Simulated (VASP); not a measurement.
Take CaF$_{2}$ (fluorite), without spin-orbit terms, in VASP with PAW potentials, and its band gap.

Task: One run gives 7.10 eV. Which level is it?
(A) SCAN (own cell)
(B) PBE (own cell)
(C) r2SCAN (own cell)
(D) r2SCAN+rVV10 (PBEsol cell)

Result: B, PBE (own cell).  The others give 7.93 (r2SCAN+rVV10 (PBEsol cell)), 7.93 (SCAN (own cell)), 7.97 (r2SCAN (own cell)).

Only levels that ran to the end are used. Left out are those held back, those with too coarse a band path, GW runs whose mesh misses a band edge, hybrids' fits of cells that aren't cubic and levels without matching references; a question may draw on a part of the rest.

The compound is CaF2 in the fluorite structure.
